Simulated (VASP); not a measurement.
Calculation: PBE GGA, VASP's PBE PAW potentials (set 64) (plane waves; VASP).

The input files of a VASP run:

**POSCAR**
```
Ni3Al(111) slab
5.044360
  1.0000000711   0.0000000000   0.0000000000
 -0.5000000355   0.8660254992   0.0000000000
  0.0000000000   0.0000000000   5.0122790585
Al Ni
5 15
Cart
 -0.0000005000   0.5773506215   1.6828407707
  0.5000005355   0.2886748777   2.0987910703
  0.0000000000   0.0000000000   2.5061395293
 -0.0000005000   0.5773506215   2.9134879882
  0.5000005355   0.2886748777   3.3294382878
  0.7508298859   0.1438584791   1.7002020332
  0.4999995355   0.5783094070   1.7002020332
  0.2491691851   0.1438584791   1.7002020332
 -0.2481952276   0.7206459199   2.0988734717
  0.0000005000   0.2907582926   2.0988734717
  0.2481962276   0.7206459199   2.0988734717
  0.2500000178   0.4330127496   2.5061395293
  0.5000000355   0.0000000000   2.5061395293
 -0.2500000178   0.4330127496   2.5061395293
  0.7481952632   0.1453795793   2.9134055868
  0.4999995355   0.5752672066   2.9134055868
  0.2518038079   0.1453795793   2.9134055868
 -0.2508298503   0.7221670200   3.3120770253
  0.0000005000   0.2877160921   3.3120770253
  0.2508308504   0.7221670200   3.3120770253
```

KPOINTS:
```
Automatic mesh
0
Gamma
6 6 1
0 0 0
```

### INCAR
```
# general
SYSTEM  = Ni3Al(111) slab
PREC    = Normal
ENCUT   = 400
LREAL   = Auto
LASPH   = .TRUE.

# electronic loop
EDIFF   = 1E-6
NELM    = 100
NELMIN  = 4
ALGO    = Normal
LMAXMIX = 4

# smearing
ISMEAR  = 1
SIGMA   = 0.1

# functional
GGA     = PE

# spin
ISPIN   = 2
MAGMOM  = 5*0.0 15*0.5

# output
LWAVE   = .FALSE.
LCHARG  = .FALSE.
LORBIT  = 11
LVHAR   = .TRUE.

# other
LDIPOL  = .TRUE.
IDIPOL  = 3
DIPOL   = 0.5 0.5 0.5
```

POTCAR, in this order: Al Ni (PBE.64 set). Program: vasp_std. Read from the step before: WAVECAR.

Output

### OUTCAR
```
 ion  position               nearest neighbor table
   1  0.333  0.667  0.336-   7 2.52   7 2.52   6 2.52   8 2.52   8 2.52   6 2.52   9 2.55  11 2.55
                            10 2.55
   2  0.667  0.333  0.419-   6 2.49   8 2.49   7 2.49  14 2.52  13 2.52  12 2.52  10 2.52  10 2.52
                             9 2.52  11 2.52   9 2.52  11 2.52
   3  0.000  0.000  0.500-  13 2.52  13 2.52  12 2.52  12 2.52  14 2.52  14 2.52  17 2.52  11 2.52
                            10 2.52  16 2.52  15 2.52   9 2.52
   4  0.333  0.667  0.581-  18 2.49  20 2.49  19 2.49  14 2.52  13 2.52  12 2.52  16 2.52  16 2.52
                            15 2.52  17 2.52  15 2.52  17 2.52
   5  0.667  0.333  0.664-  19 2.52  19 2.52  18 2.52  20 2.52  20 2.52  18 2.52  15 2.55  17 2.55
                            16 2.55
   6  0.834  0.166  0.339-  10 2.48  11 2.48   2 2.49   8 2.51   7 2.51   1 2.52   1 2.52   8 2.53
                             7 2.53
   7  0.834  0.668  0.339-  11 2.48   9 2.48   2 2.49   8 2.51   6 2.51   1 2.52   1 2.52   8 2.53
                             6 2.53
   8  0.332  0.166  0.339-  10 2.48   9 2.48   2 2.49   6 2.51   7 2.51   1 2.52   1 2.52   6 2.53
                             7 2.53
   9  0.168  0.832  0.419-   7 2.48   8 2.48  11 2.50  10 2.50  13 2.52  14 2.52   2 2.52   2 2.52
                             3 2.52  11 2.54  10 2.54   1 2.55
  10  0.168  0.336  0.419-   8 2.48   6 2.48  11 2.50   9 2.50  12 2.52  14 2.52   2 2.52   2 2.52
                             3 2.52  11 2.54   9 2.54   1 2.55
  11  0.664  0.832  0.419-   7 2.48   6 2.48   9 2.50  10 2.50  12 2.52  13 2.52   2 2.52   2 2.52
                             3 2.52   9 2.54  10 2.54   1 2.55
  12  0.500  0.500  0.500-  10 2.52  16 2.52  11 2.52  17 2.52   2 2.52   4 2.52  14 2.52  14 2.52
                             3 2.52   3 2.52  13 2.52  13 2.52
...
```

**OSZICAR**
```
       N       E                     dE             d eps       ncg     rms          rms(c)
DAV:   1    -0.104371363467E+03   -0.10437E+03   -0.23680E-04  4247   0.285E-01    0.160E-01
DAV:   2    -0.104379832970E+03   -0.84695E-02   -0.17264E-02  3934   0.242E+00    0.123E+00
DAV:   3    -0.104370946780E+03    0.88862E-02   -0.12580E-02  3592   0.215E+00    0.537E-02
DAV:   4    -0.104371180308E+03   -0.23353E-03   -0.40861E-04  4093   0.157E-01    0.466E-02
DAV:   5    -0.104371191956E+03   -0.11648E-04   -0.52287E-05  3188   0.985E-02    0.716E-03
DAV:   6    -0.104371196412E+03   -0.44553E-05   -0.83269E-06  3014   0.194E-02    0.186E-03
DAV:   7    -0.104371196918E+03   -0.50624E-06   -0.36211E-07  1683   0.778E-03
   1 F= -.10437120E+03 E0= -.10437145E+03  d E =0.765430E-03  mag=     3.3154
```

OUTCAR:
```
------------------------ aborting loop because EDIFF is reached ----------------------------------------
  FORCE on cell =-STRESS in cart. coord.  units (eV):
  Direction    XX          YY          ZZ          XY          YZ          ZX
  --------------------------------------------------------------------------------------
  Total       -5.4684032     -5.4684037     -1.2503226      0.0000000      0.0000000     -0.0000000
  in kB      -15.7248656    -15.7248668     -3.5954106      0.0000000      0.0000000     -0.0000000
  external PRESSURE =     -11.6817143 kB  Pullay stress =       0.0000000 kB
  volume of cell :      557.17
      direct lattice vectors                 reciprocal lattice vectors
     5.044360358  0.000000000  0.000000000     0.198241190  0.114454600  0.000000000
    -2.522180179  4.368544387  0.000000000     0.000000000  0.228909200  0.000000000
     0.000000000  0.000000000 25.283739992     0.000000000  0.000000000  0.039551111
 POSITION                                       TOTAL-FORCE (eV/Angst)
 -----------------------------------------------------------------------------------
     -0.00000      2.91236      8.48885         0.000000     -0.000000      0.066552
      2.52218      1.45618     10.58706         0.000000     -0.000000      0.053308
      0.00000      0.00000     12.64187         0.000000     -0.000000      0.000000
     -0.00000      2.91236     14.69668         0.000000     -0.000000     -0.053308
      2.52218      1.45618     16.79489         0.000000     -0.000000     -0.066552
      3.78746      0.72567      8.57643        -0.020112      0.011612      0.030252
      2.52218      2.91720      8.57643         0.000000     -0.023223      0.030252
      1.25690      0.72567      8.57643         0.020112      0.011612      0.030252
     -1.25199      3.63520     10.58747        -0.064545      0.037265      0.003294
      0.00000      1.46669     10.58747         0.000000     -0.074530      0.003294
      1.25199      3.63520     10.58747         0.064545      0.037265      0.003294
      1.26109      2.18427     12.64187         0.000000     -0.000000      0.000000
      2.52218      0.00000     12.64187         0.000000     -0.000000      0.000000
     -1.26109      2.18427     12.64187         0.000000     -0.000000      0.000000
      3.77417      0.73335     14.69627         0.064545     -0.037265     -0.003294
      2.52218      2.90185     14.69627        -0.000000      0.074530     -0.003294
      1.27019      0.73335     14.69627        -0.064545     -0.037265     -0.003294
     -1.26528      3.64287     16.70731         0.020112     -0.011612     -0.030252
      0.00000      1.45134     16.70731        -0.000000      0.023223     -0.030252
      1.26528      3.64287     16.70731        -0.020112     -0.011612     -0.030252
 -----------------------------------------------------------------------------------
    total drift:                                0.000000      0.000000      0.000000
  FREE ENERGIE OF THE ION-ELECTRON SYSTEM (eV)
  ---------------------------------------------------
  free  energy   TOTEN  =      -104.3711969179 eV

  energy  without entropy=     -104.3719623481  energy(sigma->0) =     -104.37145206

 total charge

# of ion       s       p       d       tot
------------------------------------------
    1        0.436   0.355   0.000   0.791
    2        0.405   0.395   0.000   0.800
    3        0.406   0.393   0.000   0.799
    4        0.405   0.395   0.000   0.800
    5        0.436   0.355   0.000   0.791
    6        0.480   0.397   8.376   9.254
    7        0.480   0.397   8.376   9.254
    8        0.480   0.397   8.376   9.254
    9        0.490   0.510   8.380   9.381
   10        0.490   0.510   8.380   9.381
   11        0.490   0.510   8.380   9.381
   12        0.491   0.516   8.373   9.380
   13        0.491   0.516   8.373   9.380
   14        0.491   0.516   8.373   9.380
   15        0.490   0.510   8.380   9.381
   16        0.490   0.510   8.380   9.381
   17        0.490   0.510   8.380   9.381
   18        0.480   0.397   8.376   9.254
   19        0.480   0.397   8.376   9.254
   20        0.480   0.397   8.376   9.254
--------------------------------------------------
tot          9.381   8.888 125.659 143.928

 magnetization (x)

# of ion       s       p       d       tot
------------------------------------------
    1       -0.003  -0.009   0.000  -0.011
    2       -0.001  -0.008   0.000  -0.008
    3       -0.002  -0.008   0.000  -0.011
    4       -0.001  -0.008   0.000  -0.008
    5       -0.003  -0.009   0.000  -0.011
    6       -0.001  -0.006   0.213   0.206
    7       -0.001  -0.006   0.213   0.206
    8       -0.001  -0.006   0.213   0.206
    9       -0.004  -0.012   0.279   0.263
   10       -0.004  -0.012   0.279   0.263
   11       -0.004  -0.012   0.279   0.263
   12       -0.003  -0.011   0.268   0.255
   13       -0.003  -0.011   0.268   0.255
   14       -0.003  -0.011   0.268   0.255
   15       -0.004  -0.012   0.279   0.263
   16       -0.004  -0.012   0.279   0.263
   17       -0.004  -0.012   0.279   0.263
   18       -0.001  -0.006   0.213   0.206
   19       -0.001  -0.006   0.213   0.206
   20       -0.001  -0.006   0.213   0.206
--------------------------------------------------
tot         -0.046  -0.180   3.758   3.532
```
(Selected blocks of OUTCAR.)

### OUTCAR
```
 val. band max:        1.0873555894   @ k =   0.0000   0.0000   0.0000

 cond. band min:       1.0911175593   @ k =   0.0000   0.0000   0.0000


 Fermi energy:         1.0907683314

 spin component 1

 k-point     1 :       0.0000    0.0000    0.0000
  band No.  band energies     occupation
      1      -8.5789      1.00000
      2      -7.6857      1.00000
      3      -6.3408      1.00000
      4      -4.9373      1.00000
      5      -4.4880      1.00000
      6      -3.2574      1.00000
      7      -3.1756      1.00000
      8      -3.0887      1.00000
      9      -2.7983      1.00000
     10      -2.7983      1.00000
     11      -2.7730      1.00000
     12      -2.7238      1.00000
     13      -2.5757      1.00000
     14      -2.5757      1.00000
     15      -2.5623      1.00000
     16      -2.5623      1.00000
     17      -2.1686      1.00000
     18      -2.1660      1.00000
     19      -2.1660      1.00000
     20      -2.1544      1.00000
     21      -2.1544      1.00000
     22      -2.1517      1.00000
     23      -2.1517      1.00000
     24      -2.0361      1.00000
     25      -1.8514      1.00000
     26      -1.8514      1.00000
     27      -1.7953      1.00000
     28      -1.5234      1.00000
     29      -1.5234      1.00000
     30      -1.3974      1.00000
     31      -1.2815      1.00000
     32      -1.2815      1.00000
     33      -1.1322      1.00000
     34      -1.0196      1.00000
     35      -1.0196      1.00000
     36      -0.9157      1.00000
     37      -0.9041      1.00000
     38      -0.9041      1.00000
     39      -0.8973      1.00000
     40      -0.7144      1.00000
     41      -0.7144      1.00000
     42      -0.5901      1.00000
     43      -0.5748      1.00000
     44      -0.5042      1.00000
     45      -0.3604      1.00000
     46      -0.3604      1.00000
     47      -0.3509      1.00000
     48      -0.3509      1.00000
     49      -0.3309      1.00000
...
```

The run did not end as a converged relaxation.

The cell is a thin slab with vacuum, built from Ni3Al (L1_2): (111) face.
